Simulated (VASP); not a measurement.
The input files of a VASP run:

POSCAR:
```
KBr
1
    0.0000000000     3.3660000000     3.3660000000
    3.3660000000     0.0000000000     3.3660000000
    3.3660000000     3.3660000000     0.0000000000
K Br
1 1
Direct
 -0.0103980986   0.0103980986   0.0252525253
  0.5000000000   0.5000000000   0.5000000000
```

KPOINTS:
```
Automatic mesh
0
Gamma
5 5 5
0 0 0
```

### INCAR
```
SYSTEM = KBr
PREC = Accurate
ENCUT = 400
EDIFF = 1E-6
NELM = 100
ALGO = Normal
LREAL = .FALSE.
LASPH = .TRUE.
ISMEAR = 0
SIGMA = 0.05
GGA = PE
LMAXMIX = 4
LWAVE = .FALSE.
LCHARG = .FALSE.
ISIF = 2
IBRION = 2
NSW = 40
EDIFFG = 0.01
```

POTCAR, in this order: K_sv Br (PBE.64 set). Program: vasp_std.

Problem. One choice in this input is risky. Which, and does it do harm here?

Solution. The risk: EDIFFG is positive. Here it does no harm: the run (PBE GGA, plane waves, VASP's PBE PAW potentials (set 64)) converges to the same energy and pressure as with the safe setting.
**OSZICAR**
```
       N       E                     dE             d eps       ncg     rms          rms(c)
DAV:   1     0.820084145639E+02    0.82008E+02   -0.59916E+03   944   0.937E+02
DAV:   2    -0.107154113741E+01   -0.83080E+02   -0.77747E+02  1228   0.229E+02
DAV:   3    -0.613530329871E+01   -0.50638E+01   -0.50428E+01  1212   0.530E+01
DAV:   4    -0.640335050080E+01   -0.26805E+00   -0.26781E+00  1688   0.102E+01
DAV:   5    -0.640411771750E+01   -0.76722E-03   -0.76720E-03  1240   0.644E-01    0.288E+00
DAV:   6    -0.621735641822E+01    0.18676E+00   -0.30084E-01  1144   0.279E+00    0.209E+00
DAV:   7    -0.620369016805E+01    0.13666E-01   -0.14139E-01  1208   0.215E+00    0.100E+00
DAV:   8    -0.621388731785E+01   -0.10197E-01   -0.16961E-02  1336   0.103E+00    0.134E-01
DAV:   9    -0.621452828237E+01   -0.64096E-03   -0.72192E-04  1220   0.184E-01    0.856E-02
DAV:  10    -0.621503273020E+01   -0.50445E-03   -0.57938E-04  1112   0.169E-01    0.155E-02
DAV:  11    -0.621503942830E+01   -0.66981E-05   -0.21200E-05  1280   0.314E-02    0.638E-03
DAV:  12    -0.621504245257E+01   -0.30243E-05   -0.30580E-06  1140   0.150E-02    0.433E-03
DAV:  13    -0.621504260379E+01   -0.15122E-06   -0.63370E-07   912   0.498E-03
   1 F= -.62150426E+01 E0= -.62150426E+01  d E =-.621504E+01
       N       E                     dE             d eps       ncg     rms          rms(c)
DAV:   1    -0.621612727120E+01   -0.10848E-02   -0.13142E-01   936   0.274E+00    0.888E-02
DAV:   2    -0.621647914042E+01   -0.35187E-03   -0.38414E-03  1196   0.543E-01    0.323E-02
DAV:   3    -0.621647671051E+01    0.24299E-05   -0.92810E-05  1472   0.655E-02    0.229E-02
DAV:   4    -0.621647285534E+01    0.38552E-05   -0.14753E-05  1232   0.329E-02    0.990E-03
DAV:   5    -0.621647331575E+01   -0.46041E-06   -0.30639E-06  1128   0.125E-02
   2 F= -.62164733E+01 E0= -.62164733E+01  d E =-.143071E-02
       N       E                     dE             d eps       ncg     rms          rms(c)
DAV:   1    -0.621677424169E+01   -0.30139E-03   -0.11831E+00   936   0.823E+00    0.267E-01
DAV:   2    -0.621994331260E+01   -0.31691E-02   -0.34600E-02  1196   0.163E+00    0.956E-02
DAV:   3    -0.621992314975E+01    0.20163E-04   -0.82663E-04  1468   0.195E-01    0.674E-02
DAV:   4    -0.621988819472E+01    0.34955E-04   -0.13362E-04  1228   0.989E-02    0.293E-02
DAV:   5    -0.621989196715E+01   -0.37724E-05   -0.27320E-05  1160   0.372E-02    0.687E-03
DAV:   6    -0.621989283002E+01   -0.86288E-06   -0.59041E-07   872   0.753E-03
   3 F= -.62198928E+01 E0= -.62198928E+01  d E =-.485023E-02
```

The compound is KBr in the rock salt structure. In the starting cell atoms are displaced from their ideal sites.
